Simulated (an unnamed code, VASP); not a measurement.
This is a calculation of CsRe for VASP 6.6.1.

File INCAR:

```
SYSTEM = CsRe
PREC = Accurate
ENCUT = 520
EDIFF = 1E-7
ISMEAR = -1
SIGMA = 0.05
LREAL = .False.
LASPH = .True.
NELM = 60
ALGO = Fast
ISIF = 2
LWAVE = .False.
LCHARG = .False.
GGA = PE
```

The input KPOINTS:

```
Automatic mesh
0
Gamma
  7 7 7
  0 0 0
```

POSCAR

```
CsRe
1.0
   -0.0684460478      3.4223023900      3.4223023900
    3.4223023900     -0.0684460478      3.4223023900
    3.3538563422      3.3538563422      0.0000000000
Cs Re
1 1
Direct
    0.2500000000      0.2500000000      0.2500000000
    0.5000000000      0.5000000000      0.5000000000
```

Potentials or basis: VASP PAW PBE potentials, release 64 (Cs_sv, Re).

The run is started by

```bash
$ cat potpaw_PBE.64/Cs_sv/POTCAR potpaw_PBE.64/Re/POTCAR > POTCAR
$ mpirun -np 1 vasp_std > vasp.out
```

Q: Set up the same calculation for the unnamed code. Potentials there: unnamed-code PAW.

A: As run (the cutoff follows the program's own potentials):

input.yaml

```yaml
crystal:
  lattice:
    - [-0.0684460478, 3.42230239, 3.42230239]
    - [3.42230239, -0.0684460478, 3.42230239]
    - [3.3538563422, 3.3538563422, 0.0]
  atoms:
    - { symbol: Cs, position: [0.25, 0.25, 0.25] }
    - { symbol: Re, position: [0.5, 0.5, 0.5] }
hamiltonian:
  xc: pbe
  pseudopotentials: { kind: paw }
kpoints:
  mp_grid: { grid: [7, 7, 7] }
scf:
  occupations: { method: fermi_dirac, width: 0.05 }
output:
  forces: true
  stress: true
  eigenvalues: true
```

Potentials or basis: unnamed-code PAW.

Command:

```console
$ dft run input.yaml --threads 2 --pin off --max-ram 5632MiB --backend cpu --events-out ev --progress --plain --runs-dir out
```

Both were run:

|  | VASP | unnamed code | unnamed code less VASP |
| --- | --- | --- | --- |
| gap on the k mesh at the Fermi level (eV) | none | none | - |
| pressure (GPa) | -0.9 | -1.6 | -0.71 |
| largest component of the traceless stress (GPa) | 0.04 | 0.14 | +0.101 |
| rms of the force components (eV/Å) | 0.036 | 0.017 | -0.0191 |

Atom by atom the forces differ by 0.019 eV/Å (rms over components). A gap of «none» marks a metal or a gap that the smearing closes. The two sets of potentials don't hold the same shells in valence.

Spin-orbit coupling is left out, which matters for the levels of Cs, Re.

How long it took:

|  | VASP | unnamed code |
| --- | --- | --- |
| wall time | not given | 4.5 s |
| run on | 1 core | 2 threads |
| processor | Intel Xeon Platinum 8375C (Ice Lake) | Arm Neoverse V2 |
| launch command | `mpirun -np 1 vasp_std > vasp.out` | `dft run input.yaml --threads 2 --pin off --max-ram 5632MiB --backend cpu --events-out ev --progress --plain --runs-dir out` |

Each run was timed once on a shared host, so it is rough. A time includes anything else that the run computed. The unnamed code was a development build. These times show the scale of the cost.
